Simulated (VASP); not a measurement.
```xyz
3
Lattice="0.0000 2.1645 2.0996 2.0996 0.0000 2.0996 2.0996 2.1645 0.0000" Properties=species:S:1:pos:R:3 pbc="T T T"
Be     1.0498     1.0823     1.0498
Be     3.1494     3.2468     3.1494
C      0.0000     0.0000     0.0000
```

These are PBE GGA, VASP's PBE PAW potentials (set 64) (plane waves; VASP 6.6.1) values and carry that method's errors. Settings: 600 eV cut-off, 8×8×8 Γ-centred mesh, Gaussian smearing of 0.050 eV, potentials Be C.

What does the run give for the energy per atom (σ→0), pressure?

```
Quantity                        Value
---------------------  --------------
energy per atom (σ→0)  -5.794 eV/atom
pressure                    13.93 GPa
```

Only differences to runs with the same potentials and settings are physical.

The compound is Be2C in the antifluorite structure. This cell was strained or had an atom moved on purpose.
